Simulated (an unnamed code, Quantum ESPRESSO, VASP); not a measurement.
Code comparison for NaAsF6 (P1, 8 atoms in the cell)

Self-consistent single point, at a second geometry (atoms moved at random). First geometry:

```xyz
8
Lattice="0.0000 3.9659 3.9659 3.9659 0.0000 3.9659 3.9659 3.9659 0.0000" Properties=species:S:1:pos:R:3 pbc="T T T"
Na     3.9659     3.9659     3.9659
As     0.0000     0.0000     0.0000
F      3.9659     3.9659     6.1998
F      3.9659     3.9659     1.7321
F      6.1998     3.9659     3.9659
F      1.7321     3.9659     3.9659
F      3.9659     6.1998     3.9659
F      3.9659     1.7321     3.9659
```

Second geometry:
```xyz
8
Lattice="0.0000 3.9659 3.9659 3.9659 0.0000 3.9659 3.9659 3.9659 0.0000" Properties=species:S:1:pos:R:3 pbc="T T T"
Na     3.9556     3.9363     3.9667
As    -0.0505     0.0675    -0.0041
F      3.9410     3.9888     6.1324
F      3.9222     3.9975     1.7734
F      6.1974     3.9447     3.9672
F      1.7456     3.8930     3.9356
F      3.9849     6.2132     3.9842
F      4.0652     1.7203     4.0060
```

Shared settings, as the unnamed code writes them: kpoints.mp_grid.grid = 4 4 4; scf.occupations.method = fixed. Potentials and cutoffs stand in the table.

```
code                                                             model  ΔF from the first geometry (meV/atom)  pressure (GPa)  largest force (eV/Å)  gap on the mesh (eV)   cutoff
----------------  ----------------------------------------------------  -------------------------------------  --------------  --------------------  --------------------  -------
VASP                        PBEsol, VASP's PBE PAW potentials (set 64)                                   34.8           -6.30                 5.000                 4.943   400 eV
Quantum ESPRESSO  PBEsol, GBRV 1.5 ultrasoft (PBESOL) pseudopotentials                                   31.5            4.25                 5.234                 4.900    40 Ry
unnamed                        PBEsol, default PAW files made with PBE                                   36.2            0.92                 4.680                 4.991  default
```

Size of the force on each atom (eV/Å): Sizes of forces hide their directions.

```
code                Na1    As2     F3     F4     F5     F6     F7     F8
----------------  -----  -----  -----  -----  -----  -----  -----  -----
VASP              0.298  5.000  1.078  0.531  1.594  0.781  0.491  2.424
Quantum ESPRESSO  0.299  5.234  0.806  0.210  2.094  0.522  0.313  3.011
unnamed           0.300  4.680  1.248  0.717  1.224  0.925  0.641  1.967
```

Gaps are read on the mesh.

The spread over the programs that give each value: ΔF from the first geometry within 4.7 meV/atom; pressure within 10.55 GPa; largest force within 0.554 eV/Å; gap on the mesh within 0.091 eV. The cutoffs and potentials differ and weren't converged, so the spreads in pressure and force don't measure a disagreement between the programs themselves.

The unnamed code's pressure is given at a fixed set of plane waves, as the other plane-wave codes print theirs; with its correction for the finite basis it is 1.57 GPa (the shift of 0.65 GPa shows how far the cutoff is from converged).

VASP's run is marked for a possible Pulay error in its stress at this cutoff; no cutoff test was made.

VASP ran the fixed occupations as a Gaussian smearing of 0.01 eV.

The starting cell comes from a database of computed structures (which also holds hypothetical and non-ambient phases and stackings), without a prior relaxation at this level. Its lattice was rescaled by a random factor within 2.5 % of one. For this run, on top of that: atoms moved at random.

Left out of this page: CP2K (unsound by tests on forces, stress, charge or solver warnings); SIESTA (not drawn, or without a comparable value).

Keys are those of the unnamed code.
